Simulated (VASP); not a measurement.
Given:

```xyz
2
Lattice="2.8927 0.0289 0.0000 0.0289 2.8927 0.0000 0.0000 0.0000 2.8927" Properties=species:S:1:pos:R:3 pbc="T T T"
Al     1.4608     1.4608     1.4463
Ni     0.0000     0.0000     0.0000
```

These are PBE GGA, VASP's PBE PAW potentials (set 64) (plane waves; VASP 6.6.1) values and carry that method's errors. Run with 480 eV cut-off, 12×12×12 Γ-centred mesh, first-order Methfessel-Paxton smearing of 0.10 eV, potentials Al Ni.

Problem. What does the run give for the energy per atom (σ→0), band gap (on the k-mesh) with the smallest direct gap where there is one?

Solution. 
```
Item                                                        Result
------------------------  ----------------------------------------
band gap (on the k-mesh)  none (metal, semimetal or under 0.01 eV)
energy per atom (σ→0)                               -5.266 eV/atom
```

Only differences to runs with the same potentials and settings are physical.

The compound is NiAl in the CsCl type structure. This cell was strained or had an atom moved on purpose. The run is not spin-polarised, so no magnetic state was tried. The electron count is odd and the run is not spin-polarised, which forces a metal.
